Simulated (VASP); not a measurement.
These are HSE06 screened hybrid, VASP's PBE PAW potentials (set 64) (plane waves; VASP 6.6.1) values and carry that method's errors.

The input files of a VASP run:

**KPOINTS**
```
Automatic mesh
0
Gamma
1 1 1
0 0 0
```

**INCAR**
```
SYSTEM = La36FO53
PREC = Normal
ENCUT = 400
EDIFF = 1E-5
NELM = 50
ALGO = Normal
LREAL = Auto
LASPH = .TRUE.
ISMEAR = 0
SIGMA = 0.05
GGA = PE
LMAXMIX = 6
LWAVE = .FALSE.
LCHARG = .FALSE.
NELMIN = 4
ISYM = 0
ISPIN = 2
NUPDOWN = 1
LORBIT = 10
HFSCREEN = 0.2
AEXX = 0.25
LHFCALC = .TRUE.
PRECFOCK = Fast
ISIF = 0
```

### POSCAR
```
La36FO53
1
   11.8208521095     0.0000000000     0.0000000000
   -5.9104260547    10.2371572038     0.0000000000
    0.0000000000     0.0000000000    12.3173448209
La O F
36 53 1
Direct
  0.2224204050   0.1100896840   0.3761268123
  0.1105099845   0.2251081547   0.1260909613
  0.2217854479   0.1098306040   0.8776752121
  0.1103835033   0.2212756590   0.6242294879
  0.2099825399   0.4384585524   0.3787476440
  0.1105779256   0.5522593420   0.1261942140
  0.2208203316   0.4440265599   0.8743180655
  0.1103114928   0.5561409822   0.6242191230
  0.2226029181   0.7793524033   0.3760947044
  0.1113739128   0.8891359928   0.1241417405
  0.2218250600   0.7786135929   0.8777991718
  0.1110770969   0.8888013125   0.6226173459
  0.5542409493   0.1105850124   0.3761514514
  0.4448478401   0.2233637569   0.1246698257
  0.5546599355   0.1108247655   0.8783494392
  0.4434533498   0.2208270561   0.6245291461
  0.5606644727   0.4401091148   0.3807196851
  0.4452228555   0.5558853480   0.1129193325
  0.5562795249   0.4441247693   0.8742080832
  0.4447346262   0.5559894963   0.6225933712
  0.5601668798   0.7871913571   0.3806577937
  0.4448943875   0.8883509288   0.1246201718
  0.5560845855   0.7789621210   0.8743645256
  0.4434466381   0.8894517777   0.6245858291
  0.8900197205   0.1138131786   0.3743568877
  0.7805519024   0.2237689681   0.1263090260
  0.8893293739   0.1109972801   0.8776762467
  0.7786912056   0.2226809909   0.6252420894
  0.8901235573   0.4432198489   0.3742904562
  0.7757102249   0.5557347869   0.1242497546
  0.8891995539   0.4450069711   0.8776470485
  0.7788394199   0.5568161164   0.6238652564
  0.8890138369   0.7780950640   0.3758366070
  0.7755307804   0.8867821550   0.1241678113
  0.8897079906   0.7782333357   0.8770376150
  0.7787245708   0.8887861561   0.6240608136
  0.2226410155   0.1119891522   0.1764830311
  0.1126718873   0.2190179846   0.3237030864
  0.0001492490   0.9993307753   0.9986955479
  0.2224924221   0.1119200958   0.6764227089
  0.1113174477   0.2208686152   0.8225549917
  0.9999354490   0.9995985728   0.5010337505
  0.2321437185   0.4494474071   0.1816503626
  0.1128946020   0.5606625590   0.3239237580
  0.0021025415   0.3345488022   0.9994780826
  0.2225868079   0.4447437460   0.6765212706
  0.1109840685   0.5573060063   0.8224077545
  0.0040544213   0.3355202841   0.4976204311
  0.2226739525   0.7776231753   0.1764792506
  0.1103934304   0.8886593390   0.3229451039
  0.9997326790   0.6673442708   0.9988306906
  0.2224602280   0.7774223735   0.6765012366
  0.1111010063   0.8888110261   0.8223051436
  0.0002079645   0.6672833109   0.5015501010
  0.5552364693   0.1110501937   0.1764295606
  0.4445669327   0.2222242615   0.3230083007
  0.3328445496   0.9999590636   0.9994579787
  0.5571944204   0.1121012605   0.6754824688
  0.4440415915   0.2212356869   0.8225106332
  0.3331237800   0.9999710850   0.5018022905
  0.5530681181   0.4467980649   0.1817116153
  0.3356043248   0.3370085847   0.0003485218
  0.5560642653   0.4441024498   0.6761901442
  0.4446717892   0.5557547702   0.8229452393
  0.3359861633   0.3383753226   0.4971572272
  0.5527626935   0.7728379164   0.1813216002
  0.4446464105   0.8894127170   0.3228971887
  0.3348806152   0.6650629726   0.0001801795
  0.5561669337   0.7789488209   0.6764887394
  0.4440823202   0.8898268237   0.8226889305
  0.3366284937   0.6647098867   0.4972336288
  0.8863789990   0.1061512080   0.1763571033
  0.7730485715   0.2198638266   0.3246758162
  0.6650437164   0.9971615327   0.0001270319
  0.8872110035   0.1100031318   0.6760546799
  0.7764565286   0.2214040959   0.8238723154
  0.6630954949   0.9936967656   0.4959399031
  0.8865791966   0.4471955751   0.1766871701
  0.7782747238   0.5559773481   0.3237161574
  0.6653831799   0.3347364083   0.9999119340
  0.8871891543   0.4439118977   0.6760310646
  0.7786396591   0.5560962755   0.8224984852
  0.6635672355   0.3363571963   0.4956605613
  0.8883045997   0.7777371604   0.1770692308
  0.7782773982   0.8894242126   0.3235153402
  0.6636982635   0.6650027117   0.9998902531
  0.8879710780   0.7773896900   0.6765250387
  0.7784266737   0.8892731911   0.8228582841
  0.6610390219   0.6639460959   0.4965620474
  0.4447779402   0.5557451048   0.3246082844
```

POTCAR, in this order: La O F (PBE.64 set). Program: vasp_gam. Read from the step before: WAVECAR. The INCAR's line for the spin-polarised start is left out here.

The run wrote:

OSZICAR:
```
       N       E                     dE             d eps       ncg     rms          rms(c)
DAV:   1    -0.878040873972E+03   -0.87804E+03   -0.52369E+01  2904   0.270E+01    0.436E+00
DAV:   2    -0.877903926154E+03    0.13695E+00   -0.30620E+00  2976   0.576E+00    0.280E+00
DAV:   3    -0.877609123368E+03    0.29480E+00   -0.15011E+00  3088   0.322E+00    0.183E+00
DAV:   4    -0.877624880248E+03   -0.15757E-01   -0.31847E-01  3272   0.138E+00    0.134E+00
DAV:   5    -0.877611994623E+03    0.12886E-01   -0.68436E-02  3368   0.691E-01    0.622E-01
DAV:   6    -0.877612110181E+03   -0.11556E-03   -0.18078E-02  3248   0.331E-01    0.347E-01
DAV:   7    -0.877611815275E+03    0.29491E-03   -0.46398E-03  3424   0.194E-01    0.238E-01
DAV:   8    -0.877611822569E+03   -0.72943E-05   -0.17504E-03  3456   0.116E-01    0.161E-01
DAV:   9    -0.877611837466E+03   -0.14897E-04   -0.47657E-04  3232   0.706E-02    0.102E-01
DAV:  10    -0.877611846985E+03   -0.95189E-05   -0.12567E-04  2064   0.381E-02    0.645E-02
DAV:  11    -0.877611859869E+03   -0.12884E-04   -0.57789E-05  1800   0.248E-02    0.397E-02
DAV:  12    -0.877611869609E+03   -0.97393E-05   -0.14661E-05  1336   0.207E-02
   1 F= -.87761187E+03 E0= -.87761187E+03  d E =-.405793E-18  mag=     1.0000
```

### OUTCAR
```
------------------------ aborting loop because EDIFF is reached ----------------------------------------
  volume of cell :     1490.55
      direct lattice vectors                 reciprocal lattice vectors
    11.820852110  0.000000000  0.000000000     0.084596270  0.048841684  0.000000000
    -5.910426055 10.237157204  0.000000000     0.000000000  0.097683369  0.000000000
     0.000000000  0.000000000 12.317344821     0.000000000  0.000000000  0.081186328
 POSITION                                       TOTAL-FORCE (eV/Angst)
 -----------------------------------------------------------------------------------
      1.97852      1.12701      4.63288        -0.122138      0.140618     -0.210827
     -0.02416      2.30447      1.55311        -0.231820      0.162705      0.316024
      1.97255      1.12435     10.81063        -0.094310      0.065071     -0.151367
     -0.00301      2.26523      7.68885         0.029356      0.022861      0.078353
     -0.10930      4.48857      4.66517        -0.329648     -0.221298     -0.308628
     -1.95696      5.65357      1.55438         0.026679     -0.284010      0.306343
     -0.01410      4.54557     10.76928         0.017401     -0.009462     -0.083288
     -1.98305      5.69330      7.68872         0.023080     -0.017538      0.077206
     -1.97495      7.97835      4.63249         0.036859     -0.160837     -0.217012
     -3.93864      9.10222      1.52910        -0.025201     -0.005476      0.145407
     -1.97978      7.97079     10.81216        -0.007538     -0.103525     -0.151483
     -3.94017      9.09880      7.66899        -0.023724      0.005126      0.176628
      5.89800      1.13208      4.63319         0.068061      0.051845     -0.184071
      3.93831      2.28661      1.53560        -0.049713      0.035870      0.160267
      5.90153      1.13453     10.81893         0.099973      0.058043     -0.137737
      3.93681      2.26064      7.69254        -0.024051      0.054356      0.119962
      4.02630      4.50547      4.68946         0.090759     -0.082815     -0.132510
      1.97739      5.69069      1.39087        -0.122255     -0.085542      0.097494
      3.95073      4.54658     10.76792        -0.029434     -0.033389     -0.128670
      1.97101      5.69175      7.66870        -0.085133     -0.079292      0.134335
      1.96901      8.05860      4.68869         0.022718      0.142554     -0.140468
      0.00850      9.09419      1.53499         0.003894     -0.041954      0.151269
      1.96940      7.97436     10.76985        -0.028164     -0.000782     -0.125737
     -0.01512      9.10546      7.69324         0.041531     -0.019247      0.123603
      9.84811      1.16512      4.61108         0.064763      0.248283     -0.291223
      7.90422      2.29076      1.55579         0.273430      0.146343      0.265481
      9.85659      1.13630     10.81064        -0.002470      0.021284     -0.072244
      7.88865      2.27962      7.70132        -0.008744      0.004281      0.123128
      7.90240      4.53731      4.61026         0.247326     -0.099741     -0.268353
      5.88493      5.68914      1.53043         0.113485     -0.051630      0.205608
      7.88092      4.55561     10.81028         0.009442     -0.014448     -0.077199
      5.91553      5.70021      7.68436         0.063611     -0.068952      0.097541
      5.91003      7.96548      4.62931        -0.042463     -0.006424     -0.170803
      3.92617      9.07813      1.52942         0.009440      0.135144      0.211652
      5.91742      7.96690     10.80277         0.037232      0.015667     -0.137216
      3.95208      9.09864      7.68677        -0.019238      0.090248      0.082467
      1.96990      1.14645      2.17380         0.072458     -0.061669     -0.053203
      0.03739      2.24212      3.98716         0.247269     -0.140202      0.158924
     -5.90471     10.23031     12.30128         0.010564     -0.045369     -0.067697
      1.96855      1.14574      8.33173         0.012325     -0.042408     -0.013915
      0.01044      2.26107     10.13169        -0.050479      0.011978      0.009153
      5.91204     10.23305      6.17141         0.052484     -0.040794      0.070635
      0.08771      4.60106      2.23745         0.234441      0.148531     -0.092579
     -1.97924      5.73959      3.98988        -0.005735      0.296249      0.154773
     -1.95247      3.42483     12.31092         0.005230     -0.001185     -0.126233
      0.00254      4.55291      8.33295        -0.062238     -0.014004     -0.020697
     -1.98199      5.70523     10.12988        -0.002767     -0.048827      0.010160
     -1.93514      3.43477      6.12936        -0.017376     -0.019935      0.189039
     -1.96389      7.96065      2.17376        -0.010983      0.079379     -0.050395
     -3.94741      9.09735      3.97783        -0.022211     -0.028645      0.020378
      7.87340      6.83171     12.30294        -0.033009      0.045762     -0.065198
     -1.96523      7.95860      8.33270        -0.003765      0.027320     -0.014310
     -3.93994      9.09890     10.12862        -0.006543      0.000935     -0.006498
     -3.94147      6.83108      6.17777        -0.011156      0.073819      0.055138
      5.90701      1.13684      2.17314        -0.030964     -0.023905     -0.039556
      3.94172      2.27494      3.97860         0.040386      0.038318      0.038533
     -1.97568     10.23674     12.31067        -0.009196     -0.004181     -0.043218
      5.92395      1.14760      8.32015         0.011652     -0.006712     -0.005244
      3.94135      2.26482     10.13115         0.006938      0.010459      0.026234
     -1.97245     10.23686      6.18087        -0.012712     -0.013254      0.013465
      3.89697      4.57394      2.23820        -0.004104     -0.037256     -0.011016
      1.97526      3.45001      0.00429         0.043885      0.020824     -0.062167
      3.94832      4.54635      8.32887         0.000882     -0.012122     -0.016570
      1.97165      5.68935     10.13650         0.009515      0.007274      0.008488
      1.97170      3.46400      6.12366         0.057095     -0.000049      0.062098
      1.96632      7.91166      2.23340        -0.044910      0.030201      0.009889
     -0.00071      9.10506      3.97724         0.049995     -0.002554      0.038745
      0.02777      6.80835      0.00222         0.043544      0.032518     -0.068786
      1.97045      7.97422      8.33255        -0.028402      0.005425     -0.015986
     -0.00982      9.10930     10.13334         0.004528     -0.010073      0.017902
      0.05052      6.80474      6.12460         0.021992      0.060742      0.053239
      9.85036      1.08669      2.17225        -0.030463     -0.277733     -0.148261
      7.83860      2.25078      3.99914        -0.273242     -0.139188      0.098144
      1.96773     10.20810      0.00156        -0.010422     -0.052297     -0.039585
      9.83742      1.12612      8.32720        -0.021623      0.074524      0.000674
      7.86979      2.26655     10.14792         0.036588      0.043050     -0.008315
      1.96518     10.17263      6.10866        -0.037662     -0.018793      0.058937
      7.83701      4.57801      2.17632        -0.264113      0.118307     -0.153206
      5.91381      5.69163      3.98732        -0.041518      0.002147      0.041218
      5.88696      3.42675     12.31626        -0.055206      0.015645     -0.033588
      7.86362      4.54440      8.32691         0.061084     -0.060448      0.000054
      5.91742      5.69284     10.13100        -0.010350     -0.002298      0.014218
      5.85592      3.44334      6.10522        -0.039288     -0.026291      0.064085
      5.90376      7.96182      2.18102         0.063522      0.020478     -0.036701
      3.94303      9.10518      3.98485        -0.038535     -0.070134      0.051328
      3.91503      6.80774     12.31599         0.002725      0.003688     -0.027470
      5.90187      7.95826      8.33299         0.032458      0.025773     -0.016595
      3.94568      9.10363     10.13543         0.011526     -0.010045      0.003596
      3.88984      6.79692      6.11633        -0.015049     -0.004116      0.046206
      1.97296      5.68925      3.99831         0.027933      0.007205      0.037806
 -----------------------------------------------------------------------------------
    total drift:                               -0.013557      0.010128      0.118753
  FREE ENERGIE OF THE ION-ELECTRON SYSTEM (eV)
  ---------------------------------------------------
  free  energy   TOTEN  =      -877.6118696085 eV

  energy  without entropy=     -877.6118696085  energy(sigma->0) =     -877.61186961

  exchange ACFDT corr.  =         0.00000000  see jH, gK, PRB 81, 115126

 total charge

...
```
(Selected blocks of OUTCAR.)

OUTCAR:
```
 val. band max:        9.5265039948   @ k =   0.0000   0.0000   0.0000

 cond. band min:      10.1713178211   @ k =   0.0000   0.0000   0.0000


 Fermi energy:         9.8354144203

 spin component 1

 k-point     1 :       0.0000    0.0000    0.0000
  band No.  band energies     occupation
      1     -26.9142      1.00000
      2     -26.8473      1.00000
      3     -26.8196      1.00000
      4     -26.7913      1.00000
      5     -26.7506      1.00000
      6     -26.7410      1.00000
      7     -26.7351      1.00000
      8     -26.7314      1.00000
      9     -26.7217      1.00000
     10     -26.7095      1.00000
     11     -26.7072      1.00000
     12     -26.6879      1.00000
     13     -26.6690      1.00000
     14     -26.6584      1.00000
     15     -26.6538      1.00000
     16     -26.6520      1.00000
     17     -26.6508      1.00000
     18     -26.6469      1.00000
     19     -26.6333      1.00000
     20     -26.6258      1.00000
     21     -26.6229      1.00000
     22     -26.6209      1.00000
     23     -26.6114      1.00000
     24     -26.6011      1.00000
     25     -26.5987      1.00000
     26     -26.5862      1.00000
     27     -26.5814      1.00000
     28     -26.5764      1.00000
     29     -26.5665      1.00000
     30     -26.5501      1.00000
     31     -26.5463      1.00000
     32     -26.5356      1.00000
     33     -26.5023      1.00000
     34     -26.5005      1.00000
     35     -26.4823      1.00000
     36     -26.4636      1.00000
     37     -20.3720      1.00000
     38     -14.0157      1.00000
     39     -13.9754      1.00000
     40     -13.9728      1.00000
     41     -13.9499      1.00000
     42     -13.9207      1.00000
     43     -13.9089      1.00000
     44     -13.9002      1.00000
     45     -13.8860      1.00000
     46     -13.8784      1.00000
     47     -13.8760      1.00000
     48     -13.8677      1.00000
     49     -13.8154      1.00000
...
```

This is a single-point run with the atoms held fixed; they are not relaxed at this level, and forces of up to 0.5 eV/Å remain.  The supercell is sampled at Γ alone, which is coarse: total energies, pressure and levels can be off, energies of defects by several tenths of an eV. The run has a spin-polarised start.

The cell is a neutral supercell of trigonal La2O3 (P-3m1) with one O atom replaced by F. The cell's shape comes from a PBE relaxation.
